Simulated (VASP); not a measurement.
OSZICAR of a VASP run on Yb (fcc):

**OSZICAR**
```
       N       E                     dE             d eps       ncg     rms          rms(c)
DAV:   1     0.527626630793E+01    0.52763E+01   -0.44178E+03   792   0.856E+02
DAV:   2     0.986810477078E+00   -0.42895E+01   -0.42873E+01   896   0.507E+01
DAV:   3     0.951679351230E+00   -0.35131E-01   -0.35039E-01  1072   0.533E+00
DAV:   4     0.951575938649E+00   -0.10341E-03   -0.10341E-03   984   0.231E-01
DAV:   5     0.951575637695E+00   -0.30095E-06   -0.30084E-06  1088   0.965E-03    0.741E+00
DAV:   6     0.941664081948E+00   -0.99116E-02   -0.14798E-03   920   0.311E-01    0.445E+00
DAV:   7     0.935608905753E+00   -0.60552E-02   -0.36148E-03   952   0.513E-01    0.564E-02
DAV:   8     0.935513215407E+00   -0.95690E-04   -0.10889E-04   848   0.885E-02    0.131E-02
DAV:   9     0.935502120283E+00   -0.11095E-04   -0.13102E-05   888   0.297E-02    0.374E-03
DAV:  10     0.935502803200E+00    0.68292E-06   -0.29425E-06   840   0.138E-02
   1 F= 0.93550280E+00 E0= 0.93566177E+00  d E =0.935503E+00
       N       E                     dE             d eps       ncg     rms          rms(c)
DAV:   1     0.840350149018E+00   -0.95152E-01   -0.14439E+00   752   0.100E+01    0.124E+00
DAV:   2     0.895421214710E+00    0.55071E-01   -0.45418E-02   768   0.193E+00    0.716E-01
DAV:   3     0.920809469644E+00    0.25388E-01   -0.62689E-02   856   0.206E+00    0.298E-01
DAV:   4     0.920932447577E+00    0.12298E-03   -0.11927E-03   760   0.314E-01    0.772E-02
DAV:   5     0.920974289155E+00    0.41842E-04   -0.12461E-04   936   0.855E-02    0.166E-02
DAV:   6     0.920973227450E+00   -0.10617E-05   -0.23531E-06   864   0.145E-02    0.315E-03
DAV:   7     0.920973094254E+00   -0.13320E-06   -0.22284E-07   416   0.394E-03
   2 F= 0.92097309E+00 E0= 0.92107313E+00  d E =-.145297E-01
       N       E                     dE             d eps       ncg     rms          rms(c)
DAV:   1     0.866961170884E+00   -0.54012E-01   -0.89268E-01   752   0.794E+00    0.971E-01
DAV:   2     0.900988668967E+00    0.34027E-01   -0.28021E-02   768   0.153E+00    0.565E-01
DAV:   3     0.916601004160E+00    0.15612E-01   -0.38938E-02   848   0.163E+00    0.240E-01
DAV:   4     0.916655241009E+00    0.54237E-04   -0.91344E-04   776   0.267E-01    0.400E-02
DAV:   5     0.916701028682E+00    0.45788E-04   -0.12582E-04   912   0.910E-02    0.125E-02
DAV:   6     0.916700417909E+00   -0.61077E-06   -0.22960E-06   784   0.149E-02
   3 F= 0.91670042E+00 E0= 0.91691086E+00  d E =-.188024E-01
       N       E                     dE             d eps       ncg     rms          rms(c)
DAV:   1     0.915915015356E+00   -0.78601E-03   -0.13208E-02   752   0.976E-01    0.117E-01
DAV:   2     0.916410301689E+00    0.49529E-03   -0.41121E-04   768   0.189E-01    0.679E-02
DAV:   3     0.916638513055E+00    0.22821E-03   -0.57383E-04   864   0.197E-01    0.292E-02
DAV:   4     0.916638543068E+00    0.30013E-07   -0.11630E-05   760   0.310E-02    0.714E-03
DAV:   5     0.916638816939E+00    0.27387E-06   -0.13677E-06   880   0.917E-03
   4 F= 0.91663882E+00 E0= 0.91686671E+00  d E =-.188640E-01
```

**Question.** Which electronic solver shows in the log?

**Answer.** It is blocked Davidson (ALGO = Normal, or the opening steps of other solvers). The INCAR had ALGO = Normal.

**Question.** Can the final energy be trusted as converged?

**Answer.** The calculation finished and met its thresholds. It stopped with EDIFF = 1E-6, NELM = 100, NSW = 60 and EDIFFG = -0.01 after 4 ionic steps (optB86b-vdW, plane waves, VASP's PBE PAW potentials (set 64)). The 4f electrons are frozen in the core of the lanthanide potential, so the filled 4f levels of this divalent metal are missing from the bands. Energy and stress use the plane-wave basis of the starting cell.

The crystal is elemental Yb in the fcc structure. This run relaxes it. Symmetry was kept, so distortions that lower it aren't found.
